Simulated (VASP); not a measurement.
# Gd2SO2 (P-3m1) in VASP: further runs

The runs below take Gd2SO2 through single point, with LDA+U.

Program: VASP 6.6.1. These are calculated values, not measurements. Logs are shortened: lines on timing, memory, paths and dates and some standing lists are left out, and cuts for length are marked.

## Step 1: The cell of the first run

It takes space group P-3m1 (No. 164, trigonal). Conventional cell: a = 3.874 Å, b = 3.874 Å, c = 6.598 Å, α = 90.00°, β = 90.00°, γ = 120.00°. Within 3.1 Å of Gd (site symmetry 3m) lie 4 O at 2.31 Å and 3 S at 2.90 Å. O (site symmetry 3m) has 4 Gd at 2.31 Å and 3 O at 2.82 Å within 3.1 Å. S (site symmetry -3m) has 6 Gd at 2.90 Å and 6 O at 3.31 Å and 6 S at 3.87 Å within 3.9 Å.

## Step 2: Single point, LDA+U, collinear spin, antiferromagnetic start

INCAR reads:

```
SYSTEM = Gd2SO2
  PREC = Accurate
  ENCUT = 520
  EDIFF = 1E-7
  ISMEAR = 0
  SIGMA = 0.05
  LREAL = .False.
  LASPH = .True.
  NELM = 150
  ALGO = Normal
  ISIF = 2
  LWAVE = .False.
  LCHARG = .False.
  ISPIN = 2
  MAGMOM = 7.54 -7.54 0.02 -0.02 0
  LORBIT = 11
  LMAXMIX = 6
  LDAU = .True.
  LDAUTYPE = 2
  LDAUL = 3 -1 -1
  LDAUU = 6 0 0
  LDAUJ = 0 0 0
  LDAUPRINT = 1
  GGA = CA
  NBANDS = 39
```

KPOINTS reads:

```
regular mesh
0
Gamma
  6 6 3
  0 0 0
```

POSCAR reads:

```
Gd2SO2
1.0
    3.8735225400      0.0000000000      0.0000000000
   -1.9367612700      3.3545689200      0.0000000000
    0.0000000000      0.0000000000      6.5975458700
Gd O S
2 2 1
Direct
    0.3333333333      0.6666666667      0.2800000000
    0.6666666667      0.3333333333      0.7200000000
    0.3333333333      0.6666666667      0.6300000000
    0.6666666667      0.3333333333      0.3700000000
    0.0000000000      0.0000000000      0.0000000000
```

Potentials or basis: VASP PAW PBE potentials, release 64 (Gd, O, S).

Command:

```console
cat potpaw_PBE.64/Gd/POTCAR potpaw_PBE.64/O/POTCAR potpaw_PBE.64/S/POTCAR > POTCAR
mpirun -np 1 vasp_std > vasp.out
```

OUTCAR:

```text
SYSTEM = Gd2SO2
   PREC = Accurate
   ENCUT = 520
   EDIFF = 1E-7
   ISMEAR = 0
   LREAL = .False.
   LASPH = .True.
   NELM = 150
   ISIF = 2
   ISPIN = 2
   LORBIT = 11
   GGA = CA

 ion  position               nearest neighbor table
   1  0.333  0.667  0.280-   3 2.31   4 2.31   4 2.31   4 2.31   5 2.90   5 2.90   5 2.90
   2  0.667  0.333  0.720-   4 2.31   3 2.31   3 2.31   3 2.31   5 2.90   5 2.90   5 2.90
   3  0.333  0.667  0.630-   1 2.31   2 2.31   2 2.31   2 2.31
   4  0.667  0.333  0.370-   2 2.31   1 2.31   1 2.31   1 2.31
   5  0.000  0.000  0.000-   1 2.90   2 2.90   2 2.90   1 2.90   2 2.90   1 2.90

  LATTYP: Found a hexagonal cell.
 ALAT       =     3.8735225400
 C/A-ratio  =     1.7032418947

  Lattice vectors:

 A1 = (   3.8735225400,   0.0000000000,   0.0000000000)
 A2 = (  -1.9367612700,   3.3545689200,   0.0000000000)
 A3 = (   0.0000000000,   0.0000000000,   6.5975458700)

Analysis of symmetry for initial positions (statically):
=====================================================================
 Subroutine PRICEL returns:
 Original cell was already a primitive cell.

 Routine SETGRP: Setting up the symmetry group for a
 hexagonal supercell.

 Subroutine GETGRP returns: Found 12 space group operations
 (whereof 12 operations were pure point group operations)
 out of a pool of 24 trial point group operations.

The static configuration has the point symmetry D_3d.

Analysis of symmetry for dynamics (positions and initial velocities):
=====================================================================
 Subroutine PRICEL returns:
 Original cell was already a primitive cell.

 Routine SETGRP: Setting up the symmetry group for a
 hexagonal supercell.

 Subroutine GETGRP returns: Found 12 space group operations
 (whereof 12 operations were pure point group operations)
 out of a pool of 24 trial point group operations.

The dynamic configuration has the point symmetry D_3d.

Analysis of structural, dynamic, and magnetic symmetry:
=====================================================================
[... 232 lines left out ...]
  o =  0.9928  v =  0.0000  0.0000  0.0000  0.0000  0.0000  0.0000  0.0000  0.0000  0.4360 -0.0000 -0.0000 -0.9000  0.0000  0.0000      0.0000  0.0000  0.0000  0.0000  0.0000  0.0000  0.0000  0.0000  0.0000  0.0000  0.0000  0.0000  0.0000  0.0000
  o =  0.9962  v =  0.0000  0.0000  0.0000  0.0000  0.0000  0.0000  0.0000 -0.6215  0.0000  0.0000 -0.7834 -0.0000  0.0000  0.0000      0.0000  0.0000  0.0000  0.0000  0.0000  0.0000  0.0000  0.0000  0.0000  0.0000  0.0000  0.0000  0.0000  0.0000

 number of electron      53.9999984 magnetization      -0.0000000

 Free energy of the ion-electron system (eV)
  ---------------------------------------------------
  ext. energy  EPLUGINS =         0.00000000
  ---------------------------------------------------
  free energy    TOTEN  =       -54.98097724 eV

  energy without entropy =      -54.98097724  energy(sigma->0) =      -54.98097724

 E-fermi :   2.8892     XC(G=0): -11.1391

 val. band max:        2.5318071357   @ k =   0.0000   0.0000   0.3333
 cond. band min:       5.4396496385   @ k =   0.3333   0.3333   0.0000
 fundamental gap:      2.9078425028
 Fermi energy:         2.8892423749

 spin component 1

 k-point     1 :       0.0000    0.0000    0.0000
  band No.  band energies     occupation
      1     -40.3590      1.00000
      2     -37.5004      1.00000
      3     -18.3151      1.00000
      4     -17.8246      1.00000
      5     -17.8246      1.00000
      6     -16.2600      1.00000
[... 703 lines left out ...]
     38       8.7305      0.00000
     39       9.3064      0.00000
 Fermi energy:         2.8892423749

 spin component 2

 k-point     1 :       0.0000    0.0000    0.0000
  band No.  band energies     occupation
      1     -40.3590      1.00000
      2     -37.5004      1.00000
      3     -18.3151      1.00000
      4     -17.8246      1.00000
      5     -17.8246      1.00000
      6     -16.2600      1.00000
[... 703 lines left out ...]
     38       8.7305      0.00000
     39       9.2930      0.00000

------------------------ aborting loop because EDIFF is reached ----------------------------------------

  FORCE on cell =-STRESS in cart. coord.  units (eV):
  Direction    XX          YY          ZZ          XY          YZ          ZX
  --------------------------------------------------------------------------------------
  -------------------------------------------------------------------------------------
  Total       -3.3299659     -3.3299659     -2.4359330      0.0000000      0.0000000      0.0000000
  in kB      -62.2336318    -62.2336318    -45.5250780      0.0000000      0.0000000      0.0000000
  external PRESSURE =     -56.6641139 kB  Pullay stress =       0.0000000 kB

 VOLUME and BASIS-vectors are now :
 -----------------------------------------------------------------------------
  energy-cutoff  :      520.00
  volume of cell :       85.73
      direct lattice vectors                 reciprocal lattice vectors
     3.873522540  0.000000000  0.000000000     0.258162948  0.149050448  0.000000000
    -1.936761270  3.354568920  0.000000000     0.000000000  0.298100896  0.000000000
     0.000000000  0.000000000  6.597545870     0.000000000  0.000000000  0.151571512

 POSITION                                       TOTAL-FORCE (eV/Angst)
 -----------------------------------------------------------------------------------
     -0.00000      2.23638      1.84731         0.000000      0.000000      0.319677
      1.93676      1.11819      4.75023        -0.000000     -0.000000     -0.319677
     -0.00000      2.23638      4.15645         0.000000     -0.000000     -0.013120
      1.93676      1.11819      2.44109        -0.000000      0.000000      0.013120
      0.00000      0.00000      0.00000         0.000000      0.000000     -0.000000
 -----------------------------------------------------------------------------------
    total drift:                               -0.000000      0.000000     -0.000000

  FREE ENERGIE OF THE ION-ELECTRON SYSTEM (eV)
  ---------------------------------------------------
  free  energy   TOTEN  =       -54.9809772446 eV

  energy  without entropy=      -54.9809772446  energy(sigma->0) =      -54.98097724

 total charge

# of ion       s       p       d       f       tot
--------------------------------------------------
    1        2.024   5.620   0.491   6.998  15.132
    2        2.024   5.620   0.491   6.998  15.132
    3        1.547   3.451   0.000   0.000   4.999
    4        1.547   3.451   0.000   0.000   4.999
    5        1.306   2.453   0.000   0.000   3.759
--------------------------------------------------
tot          8.448  20.596   0.981  13.995  44.020

 magnetization (x)

# of ion       s       p       d       f       tot
--------------------------------------------------
    1       -0.003  -0.064   0.043   6.891   6.867
    2        0.003   0.064  -0.043  -6.891  -6.867
    3        0.002   0.015   0.000   0.000   0.017
    4       -0.002  -0.015   0.000   0.000  -0.017
    5        0.000   0.000   0.000   0.000   0.000
--------------------------------------------------
tot          0.000   0.000   0.000   0.000   0.000
```

OSZICAR:

```text
N       E                     dE             d eps       ncg     rms          rms(c)
DAV:   1     0.478112639856E+03    0.47811E+03   -0.18564E+04  4019   0.674E+03
DAV:   2     0.796398595398E+02   -0.39847E+03   -0.34476E+03  4142   0.730E+02
DAV:   3    -0.348942702599E+02   -0.11453E+03   -0.11058E+03  4445   0.287E+02
DAV:   4    -0.479413964318E+02   -0.13047E+02   -0.12982E+02  4976   0.826E+01
[... 32 lines left out ...]
DAV:  37    -0.549810066661E+02    0.10989E-03   -0.13261E-04  4958   0.194E-01    0.613E-01
DAV:  38    -0.549809657039E+02    0.40962E-04   -0.20227E-04  5106   0.187E-01    0.183E-01
DAV:  39    -0.549809763578E+02   -0.10654E-04   -0.14798E-04  5160   0.466E-02    0.101E-01
DAV:  40    -0.549809771517E+02   -0.79395E-06   -0.79920E-06  4280   0.112E-02    0.112E-01
DAV:  41    -0.549809772446E+02   -0.92852E-07   -0.80270E-07  3854   0.787E-03
   1 F= -.54980977E+02 E0= -.54980977E+02  d E =-.668116E-25  mag=    -0.0000
```

Run time: 7.8 min. Hardware: 1 thread of Oxide Virtual Turin-like, shared host; peak memory 0.22 GiB.

What came out:

| Item | Value |
| --- | --- |
| Free energy | -54.9810 eV |
| Pressure | -5.7 GPa |
| Largest force | 0.320 eV/Å |
| Band gap on the k mesh | 2.91 eV (least direct gap 3.17 eV) |
| Net moment | 0.00 μB per cell |
| Site moments | Gd +6.87, -6.87; O +0.02, -0.02; S +0.00 μB |
| Valence electrons inside the program's atomic spheres | Gd 15.13; O 5.00; S 3.76 |

Forces in eV/Å, atoms in the order of the input:
```
Gd   0.000  0.000  0.320
Gd   0.000  0.000 -0.320
O    0.000  0.000 -0.013
O    0.000  0.000  0.013
S    0.000  0.000  0.000
```

Stress tensor (GPa, compression positive):
```
-6.22  0.00  0.00
 0.00 -6.22  0.00
 0.00  0.00 -4.55
```

Eigenvalues of the final occupation matrices:
| site | spin | trace | eigenvalues |
| --- | --- | --- | --- |
| site 1 f | 1 | 6.95 | 0.99 0.99 0.99 0.99 0.99 0.99 1.00 |
| site 1 f | 2 | 0.06 | 0.01 0.01 0.01 0.01 0.01 0.01 0.02 |
| site 2 f | 1 | 0.06 | 0.01 0.01 0.01 0.01 0.01 0.01 0.02 |
| site 2 f | 2 | 6.95 | 0.99 0.99 0.99 0.99 0.99 0.99 1.00 |

Caveat: the cell stands under tension; the PAW data sets were made with another functional, which shifts forces and pressure a little; spin-orbit coupling is left out, which moves the levels of the heavy elements; an odd mesh through Γ misses points on the zone boundary, where band edges can lie.

## Step 3: Single point, LDA+U, collinear spin, ferromagnetic start

INCAR reads:

```
ALGO = Normal
EDIFF = 1E-6
ENCUT = 520
GGA = CA
ISIF = 2
ISMEAR = 0
ISPIN = 2
LASPH = True
LCHARG = True
LDAU = True
LDAUJ = 0 0 0
LDAUL = 3 -1 -1
LDAUPRINT = 1
LDAUTYPE = 2
LDAUU = 6 0 0
LELF = True
LMAXMIX = 6
LORBIT = 11
LREAL = False
LVHAR = True
LWAVE = False
MAGMOM = 7.61 7.61 0.18 0.18 0.36
NBANDS = 39
NELM = 150
NUPDOWN = 15.4
PREC = Accurate
SIGMA = 0.05
```

KPOINTS reads:

```
k-points
0
Gamma
  6 6 3
```

POSCAR is that of step 2.

Potentials or basis: VASP PAW PBE potentials, release 64 (Gd, O, S).

Command:

```console
cat potpaw_PBE.64/Gd/POTCAR potpaw_PBE.64/O/POTCAR potpaw_PBE.64/S/POTCAR > POTCAR
mpirun -np 1 vasp_std > vasp.out
```

OUTCAR:

```text
EDIFF = 1E-6
   ENCUT = 520
   GGA = CA
   ISIF = 2
   ISMEAR = 0
   ISPIN = 2
   LASPH = True
   LORBIT = 11
   LREAL = False
   NELM = 150
   NUPDOWN = 15.4
   PREC = Accurate

 ion  position               nearest neighbor table
   1  0.333  0.667  0.280-   3 2.31   4 2.31   4 2.31   4 2.31   5 2.90   5 2.90   5 2.90
   2  0.667  0.333  0.720-   4 2.31   3 2.31   3 2.31   3 2.31   5 2.90   5 2.90   5 2.90
   3  0.333  0.667  0.630-   1 2.31   2 2.31   2 2.31   2 2.31
   4  0.667  0.333  0.370-   2 2.31   1 2.31   1 2.31   1 2.31
   5  0.000  0.000  0.000-   1 2.90   2 2.90   2 2.90   1 2.90   2 2.90   1 2.90

  LATTYP: Found a hexagonal cell.
 ALAT       =     3.8735225400
 C/A-ratio  =     1.7032418947

  Lattice vectors:

 A1 = (   3.8735225400,   0.0000000000,   0.0000000000)
 A2 = (  -1.9367612700,   3.3545689200,   0.0000000000)
 A3 = (   0.0000000000,   0.0000000000,   6.5975458700)

Analysis of symmetry for initial positions (statically):
=====================================================================
 Subroutine PRICEL returns:
 Original cell was already a primitive cell.

 Routine SETGRP: Setting up the symmetry group for a
 hexagonal supercell.

 Subroutine GETGRP returns: Found 12 space group operations
 (whereof 12 operations were pure point group operations)
 out of a pool of 24 trial point group operations.

The static configuration has the point symmetry D_3d.

Analysis of symmetry for dynamics (positions and initial velocities):
=====================================================================
 Subroutine PRICEL returns:
 Original cell was already a primitive cell.

 Routine SETGRP: Setting up the symmetry group for a
 hexagonal supercell.

 Subroutine GETGRP returns: Found 12 space group operations
 (whereof 12 operations were pure point group operations)
 out of a pool of 24 trial point group operations.
[... 252 lines left out ...]
 fundamental gap:     -4.5526956255
 Fermi energy:         6.1441668994

 spin component 1

 k-point     1 :       0.0000    0.0000    0.0000
  band No.  band energies     occupation
      1     -40.1978      1.00000
      2     -40.1576      1.00000
      3     -18.5294      1.00000
      4     -17.6891      1.00000
      5     -17.6891      1.00000
      6     -17.6685      1.00000
[... 703 lines left out ...]
     38       8.0166      0.00000
     39       8.8408      0.00000
 Fermi energy:         1.5764725199

 spin component 2

 k-point     1 :       0.0000    0.0000    0.0000
  band No.  band energies     occupation
      1     -37.2897      1.00000
      2     -37.2359      1.00000
      3     -16.8401      1.00000
      4     -15.5464      1.00000
      5     -15.5464      1.00000
      6     -15.5438      1.00000
[... 703 lines left out ...]
     38       8.9768      0.00000
     39       9.8132      0.00000

------------------------ aborting loop because EDIFF is reached ----------------------------------------

  FORCE on cell =-STRESS in cart. coord.  units (eV):
  Direction    XX          YY          ZZ          XY          YZ          ZX
  --------------------------------------------------------------------------------------
  -------------------------------------------------------------------------------------
  Total       -2.2689480     -2.2689479     -2.0569776      0.0000000     -0.0000000      0.0000000
  in kB      -42.4042993    -42.4042993    -38.4427916      0.0000000     -0.0000000      0.0000000
  external PRESSURE =     -41.0837967 kB  Pullay stress =       0.0000000 kB

 VOLUME and BASIS-vectors are now :
 -----------------------------------------------------------------------------
  energy-cutoff  :      520.00
  volume of cell :       85.73
      direct lattice vectors                 reciprocal lattice vectors
     3.873522540  0.000000000  0.000000000     0.258162948  0.149050448  0.000000000
    -1.936761270  3.354568920  0.000000000     0.000000000  0.298100896  0.000000000
     0.000000000  0.000000000  6.597545870     0.000000000  0.000000000  0.151571512

 POSITION                                       TOTAL-FORCE (eV/Angst)
 -----------------------------------------------------------------------------------
     -0.00000      2.23638      1.84731        -0.000000     -0.000000      0.845718
      1.93676      1.11819      4.75023         0.000000      0.000000     -0.845718
     -0.00000      2.23638      4.15645        -0.000000     -0.000000      0.368136
      1.93676      1.11819      2.44109         0.000000      0.000000     -0.368136
      0.00000      0.00000      0.00000         0.000000      0.000000      0.000000
 -----------------------------------------------------------------------------------
    total drift:                               -0.000000      0.000000     -0.000000

  FREE ENERGIE OF THE ION-ELECTRON SYSTEM (eV)
  ---------------------------------------------------
  free  energy   TOTEN  =       -52.1411304107 eV

  energy  without entropy=      -52.1342429428  energy(sigma->0) =      -52.13768668

 total charge

# of ion       s       p       d       f       tot
--------------------------------------------------
    1        2.022   5.606   0.549   6.989  15.166
    2        2.022   5.606   0.549   6.989  15.166
    3        1.553   3.424   0.000   0.000   4.976
    4        1.553   3.424   0.000   0.000   4.976
    5        1.323   2.367   0.000   0.000   3.691
--------------------------------------------------
tot          8.473  20.427   1.097  13.978  43.976

 magnetization (x)

# of ion       s       p       d       f       tot
--------------------------------------------------
    1       -0.002  -0.058   0.129   6.902   6.971
    2       -0.002  -0.058   0.129   6.902   6.971
    3        0.001   0.135   0.000   0.000   0.136
    4        0.001   0.135   0.000   0.000   0.136
    5        0.002   0.201   0.000   0.000   0.203
--------------------------------------------------
tot         -0.001   0.355   0.258  13.804  14.416
```

OSZICAR:

```text
N       E                     dE             d eps       ncg     rms          rms(c)
DAV:   1     0.519556192437E+03    0.51956E+03   -0.19389E+04  4016   0.693E+03
DAV:   2     0.765452567400E+02   -0.44301E+03   -0.39781E+03  4133   0.778E+02
DAV:   3    -0.323262342204E+02   -0.10887E+03   -0.10635E+03  4397   0.274E+02
[... 20 lines left out ...]
DAV:  24    -0.521412312709E+02    0.42269E-05   -0.55221E-05  4712   0.473E-02    0.861E-01
DAV:  25    -0.521411249657E+02    0.10631E-03   -0.40256E-04  4552   0.285E-01    0.208E-01
DAV:  26    -0.521411262795E+02   -0.13138E-05   -0.18595E-04  4976   0.131E-01    0.105E-01
DAV:  27    -0.521411307260E+02   -0.44464E-05   -0.51092E-05  4072   0.274E-02    0.149E-01
DAV:  28    -0.521411304107E+02    0.31527E-06   -0.14478E-06  2376   0.157E-02
   1 F= -.52141130E+02 E0= -.52137687E+02  d E =-.688747E-02  mag=    15.4000
```

It took 4.5 min on 1 thread of Oxide Virtual Turin-like, shared host; peak memory 0.22 GiB.

What came out:

```
Free energy                                           : -52.1411 eV
Pressure                                              : -4.1 GPa
Largest force                                         : 0.846 eV/Å
Net moment                                            : 15.40 μB per cell
Site moments                                          : Gd +6.97; O +0.14; S +0.20 μB
Valence electrons inside the program's atomic spheres : Gd 15.17; O 4.98; S 3.69
```

Forces on the atoms (eV/Å):
```
Gd   0.000  0.000  0.846
Gd   0.000  0.000 -0.846
O    0.000  0.000  0.368
O    0.000  0.000 -0.368
S    0.000  0.000  0.000
```

Eigenvalues of the final occupation matrices:
```csv
site,spin,trace,eigenvalues
site 1 f,1,6.95,0.99 0.99 0.99 0.99 0.99 0.99 1.00
site 1 f,2,0.04,0.00 0.00 0.00 0.01 0.01 0.01 0.01
site 2 f,1,6.95,0.99 0.99 0.99 0.99 0.99 0.99 1.00
site 2 f,2,0.04,0.00 0.00 0.00 0.01 0.01 0.01 0.01
```

Caveat: the cell stands under tension; the PAW data sets were made with another functional, which shifts forces and pressure a little; spin-orbit coupling is left out, which moves the levels of the heavy elements; the total moment is fixed, so each spin has its own Fermi level.
